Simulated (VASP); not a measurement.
Consider the following.

```
CELL_PARAMETERS angstrom
      1.53581    -2.66010     0.00000
      1.53581     2.66010     0.00000
      0.00000     0.00000     3.47338
ATOMIC_POSITIONS crystal
  Mg 0.00000 0.00000 0.00000
  B  0.33333 0.66667 0.50000
  B  0.66667 0.33333 0.50000
```

The numbers are results of PBEsol GGA, VASP's PBE PAW potentials (set 64) (plane waves; VASP), not measurements. Run with 600 eV cut-off, 18×18×12 Γ-centred mesh, first-order Methfessel-Paxton smearing of 0.10 eV, potentials Mg B.

Each row applies one change to this cell, which was relaxed at other settings and keeps the small stress of the first row; at a fixed cut-off the stress holds a Pulay part, so it need not integrate to ΔE exactly. Stress is in GPa, positive when the cell is compressed.

| change | ΔE (meV/atom) | σxx | σyy | σzz | largest shear component, with its sign (GPa) | largest force (eV/Å) |
|---|---|---|---|---|---|---|
| none | 0.0 | -0.97 | -0.97 | 1.55 | 0.00 | 0.000 |
| biaxial strain of +0.5 % in the xy plane | 1.3 | -3.46 | -3.46 | 1.28 | 0.00 | 0.000 |
| biaxial strain of -0.5 % in the xy plane | 0.2 | 1.65 | 1.65 | 1.81 | 0.00 | 0.000 |
| biaxial strain of +1.0 % in the xy plane | 4.0 | -5.78 | -5.78 | 0.92 | 0.00 | 0.000 |
| biaxial strain of -1.0 % in the xy plane | 2.0 | 4.36 | 4.36 | 2.14 | 0.00 | 0.000 |
| biaxial strain of +1.5 % in the xy plane | 8.1 | -7.94 | -7.94 | 0.48 | 0.00 | 0.000 |
| biaxial strain of -1.5 % in the xy plane | 5.4 | 7.14 | 7.14 | 2.55 | 0.00 | 0.000 |
| biaxial strain of +2.0 % in the xy plane | 13.5 | -9.98 | -9.98 | 0.00 | 0.00 | 0.000 |
| biaxial strain of -2.0 % in the xy plane | 10.4 | 10.02 | 10.02 | 3.02 | 0.00 | 0.000 |
| biaxial strain of +2.5 % in the xy plane | 20.0 | -11.93 | -11.93 | -0.47 | 0.00 | 0.000 |
| biaxial strain of -2.5 % in the xy plane | 17.1 | 13.02 | 13.02 | 3.50 | 0.00 | 0.000 |
| biaxial strain of +3.0 % in the xy plane | 27.8 | -13.79 | -13.79 | -0.93 | 0.00 | 0.000 |
| biaxial strain of -3.0 % in the xy plane | 25.5 | 16.14 | 16.14 | 4.01 | 0.00 | 0.000 |

Failed runs are left out, and for metals the shear rows, which the mesh's noise covers.

The compound is MgB2 in the AlB2 type structure.
